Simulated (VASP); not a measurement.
```
CELL_PARAMETERS angstrom
      0.00000     3.44742     3.50115
      3.47346     0.00000     3.50115
      3.47346     3.44742     0.00000
ATOMIC_POSITIONS crystal
  Sr 0.00000 0.00000 0.00000
  Cl 0.25000 0.25000 0.25000
  Cl 0.74164 0.75836 0.75836
```

All values below come from PBE GGA, VASP's PBE PAW potentials (set 64) (plane waves; VASP). Run with 400 eV cut-off, 5×5×5 Γ-centred mesh, Gaussian smearing of 0.050 eV, potentials Sr_sv Cl.

Task: What does the run give for the energy per atom (σ→0), pressure, largest force?

Result: 
```
Quantity                       Result
---------------------  --------------
energy per atom (σ→0)  -4.255 eV/atom
pressure                     1.58 GPa
largest force              0.170 eV/Å
```

Total energies compare only between runs with the same potentials, cut-off and functional.

The compound is SrCl2 in the fluorite structure. The cell was not relaxed at this level, atoms are displaced from their ideal sites.
